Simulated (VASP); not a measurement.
Level of theory: PBEsol GGA, VASP's PBE PAW potentials (set 64) (plane waves; VASP).

VASP input:

**POSCAR**
```
LiTaO3
9.2108660
  0.2786904076   0.1609020259   0.5000000000
 -0.2786904076   0.1609020259   0.5000000000
  0.0000000000  -0.3218039433   0.5000000000
Li Ta O
2 2 6
direct
  0.7167800000   0.7167800000   0.7167800000
  0.2167800000   0.2167800000   0.2167800000
  0.0005430000   0.0005430000   0.0005430000
  0.5005430000   0.5005430000   0.5005430000
  0.7755300000   0.3856900000   0.1332700000
  0.1332700000   0.7755300000   0.3856900000
  0.3856900000   0.1332700000   0.7755300000
  0.6332700000   0.8856900000   0.2755300000
  0.8856900000   0.2755300000   0.6332700000
  0.2755300000   0.6332700000   0.8856900000
```

**KPOINTS**
```
Automatic
0
G
  8 8 8
0.5 0.5 0.5
```

INCAR:
```
ISIF=2
LMAXMIX=6
SIGMA=0.01   # width (eV)
NELM=100   # most electronic steps
LWAVE=.False.
LREAL=.False.   # projection in real space or not
ISMEAR=0   # Gaussian
SYSTEM=LiTaO3
ALGO=Normal   # blocked Davidson
LCHARG=.False.
PREC=Accurate
EDIFF=1E-6   # SCF stop (eV)
LASPH=.True.   # aspherical one-centre terms
ENCUT=400
GGA=PS
```

POTCAR, in this order: Li_sv Ta_pv O (PBE.64 set). Program: vasp_std.

Output

OSZICAR:
```
       N       E                     dE             d eps       ncg     rms          rms(c)
DAV:   1     0.526609761322E+03    0.52661E+03   -0.30508E+04  4624   0.147E+03
DAV:   2    -0.607712601343E+02   -0.58738E+03   -0.56882E+03  5632   0.429E+02
DAV:   3    -0.101152195035E+03   -0.40381E+02   -0.40182E+02  6230   0.113E+02
DAV:   4    -0.103034638236E+03   -0.18824E+01   -0.18804E+01  7326   0.202E+01
DAV:   5    -0.103196179772E+03   -0.16154E+00   -0.16153E+00  6108   0.322E+00    0.522E+01
DAV:   6    -0.883419109197E+02    0.14854E+02   -0.72360E+01  5056   0.494E+01    0.207E+01
DAV:   7    -0.880794525576E+02    0.26246E+00   -0.38534E+00  5310   0.107E+01    0.121E+01
DAV:   8    -0.879747073008E+02    0.10475E+00   -0.56221E-01  5558   0.488E+00    0.109E+00
DAV:   9    -0.879689991136E+02    0.57082E-02   -0.46667E-02  5950   0.127E+00    0.286E-01
DAV:  10    -0.879684474613E+02    0.55165E-03   -0.98821E-03  5536   0.665E-01    0.975E-02
DAV:  11    -0.879685860352E+02   -0.13857E-03   -0.10970E-03  5384   0.207E-01    0.514E-02
DAV:  12    -0.879686192905E+02   -0.33255E-04   -0.14047E-04  5086   0.763E-02    0.119E-02
DAV:  13    -0.879686183856E+02    0.90493E-06   -0.16752E-05  5760   0.285E-02    0.359E-03
DAV:  14    -0.879686185857E+02   -0.20010E-06   -0.13152E-06  3016   0.779E-03
   1 F= -.87968619E+02 E0= -.87968619E+02  d E =-.136040-108
```

### OUTCAR
```
------------------------ aborting loop because EDIFF is reached ----------------------------------------
  FORCE on cell =-STRESS in cart. coord.  units (eV):
  Direction    XX          YY          ZZ          XY          YZ          ZX
  --------------------------------------------------------------------------------------
  Total       -4.2286677     -4.2286681     -4.6865351      0.0000000     -0.0000003     -0.0000000
  in kB      -64.4477948    -64.4478011    -71.4260069      0.0000000     -0.0000052     -0.0000000
  external PRESSURE =     -66.7738676 kB  Pullay stress =       0.0000000 kB
  volume of cell :      105.13
      direct lattice vectors                 reciprocal lattice vectors
     2.566980000  1.482047000  4.605433000     0.194781416  0.112457098  0.072378275
    -2.566980000  1.482047000  4.605433000    -0.194781416  0.112457098  0.072378275
     0.000000000 -2.964093000  4.605433000     0.000000000 -0.224914195  0.072378299
  FREE ENERGIE OF THE ION-ELECTRON SYSTEM (eV)
  ---------------------------------------------------
  free  energy   TOTEN  =       -87.9686185857 eV

  energy  without entropy=      -87.9686185857  energy(sigma->0) =      -87.96861859
```
(Selected blocks of OUTCAR.)

At this cut-off the stress carries a Pulay error, which pulls relaxed volumes low.

The structure comes from a computed database's LiTaO3 entry; how it stands against other phases isn't given here. The cell was not relaxed at this level.
